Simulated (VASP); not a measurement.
Output of a VASP run:

**OSZICAR**
```
       N       E                     dE             d eps       ncg     rms          rms(c)
DAV:   1     0.847147524740E+02    0.84715E+02   -0.90638E+03  9416   0.149E+03
DAV:   2    -0.232224641270E+02   -0.10794E+03   -0.10376E+03 10732   0.341E+02
DAV:   3    -0.267176518715E+02   -0.34952E+01   -0.34226E+01 12109   0.535E+01
DAV:   4    -0.267674056786E+02   -0.49754E-01   -0.49544E-01 11039   0.592E+00
DAV:   5    -0.267681906148E+02   -0.78494E-03   -0.78409E-03 12043   0.597E-01    0.257E+01
DAV:   6    -0.236155228296E+02    0.31527E+01   -0.14529E+01 10265   0.308E+01    0.101E+01
DAV:   7    -0.235484804555E+02    0.67042E-01   -0.30979E-01 10465   0.506E+00    0.601E+00
DAV:   8    -0.235189230256E+02    0.29557E-01   -0.68462E-02 10182   0.242E+00    0.353E-01
DAV:   9    -0.235178488237E+02    0.10742E-02   -0.88360E-03 10812   0.621E-01    0.184E-01
DAV:  10    -0.235176174965E+02    0.23133E-03   -0.13712E-03 10578   0.355E-01    0.268E-02
DAV:  11    -0.235176068777E+02    0.10619E-04   -0.48808E-05 10987   0.781E-02    0.165E-02
DAV:  12    -0.235176059316E+02    0.94614E-06   -0.47113E-06 11177   0.229E-02    0.633E-03
DAV:  13    -0.235176057921E+02    0.13954E-06   -0.21937E-07  9574   0.584E-03    0.670E-04
DAV:  14    -0.235176057897E+02    0.23683E-08   -0.12789E-08  5206   0.113E-03
   1 F= -.23517606E+02 E0= -.23517533E+02  d E =-.218883E-03
```

### OUTCAR
```
------------------------ aborting loop because EDIFF is reached ----------------------------------------
  FORCE on cell =-STRESS in cart. coord.  units (eV):
  Direction    XX          YY          ZZ          XY          YZ          ZX
  --------------------------------------------------------------------------------------
  Total       -0.0059653     -0.0167600     -0.0059653      0.0000000      0.0000000      0.2191667
  in kB       -0.4357713     -1.2243430     -0.4357713      0.0000000      0.0000000     16.0104245
  external PRESSURE =      -0.6986285 kB  Pullay stress =       0.0000000 kB
  volume of cell :       21.93
      direct lattice vectors                 reciprocal lattice vectors
    -0.011108559  2.221711785  2.221711785    -0.223932034  0.225051694  0.223932034
     2.210603226  0.000000000  2.210603226     0.226182607 -0.225051694  0.226182607
     2.221711785  2.221711785 -0.011108559     0.223932034  0.225051694 -0.223932034
  FREE ENERGIE OF THE ION-ELECTRON SYSTEM (eV)
  ---------------------------------------------------
  free  energy   TOTEN  =       -23.5176057897 eV

  energy  without entropy=      -23.5173869067  energy(sigma->0) =      -23.51753283
```
(Selected blocks of OUTCAR.)

File POSCAR:
```
TaC
1
   -0.0111085589     2.2217117846     2.2217117846
    2.2106032257     0.0000000000     2.2106032257
    2.2217117846     2.2217117846    -0.0111085589
Ta C
1 1
Direct
  0.0000000000   0.0000000000   0.0000000000
  0.5000000000   0.5000000000   0.5000000000
```

### Question
Reconstruct the remaining input files.

### Answer
This is not unique; one that fits is the input of the run itself, PBEsol GGA, plane waves, VASP's PBE PAW potentials (set 64).

INCAR:
```
# general
SYSTEM  = TaC
PREC    = Accurate
ENCUT   = 600
LREAL   = .FALSE.
LASPH   = .TRUE.

# electronic loop
EDIFF   = 1E-7
NELM    = 100
ALGO    = Normal
LMAXMIX = 6

# smearing
ISMEAR  = 1
SIGMA   = 0.1

# functional
GGA     = PS

# ions
ISIF    = 2

# output
LWAVE   = .FALSE.
LCHARG  = .FALSE.
```

### KPOINTS
```
Automatic mesh
0
Gamma
14 14 14
0 0 0
```

POTCAR, in this order: Ta_pv C (PBE.64 set). Program: vasp_std.

The compound is TaC in the rock salt structure. This cell was strained or had an atom moved on purpose. The electron count is odd and the run is not spin-polarised, which forces a metal.
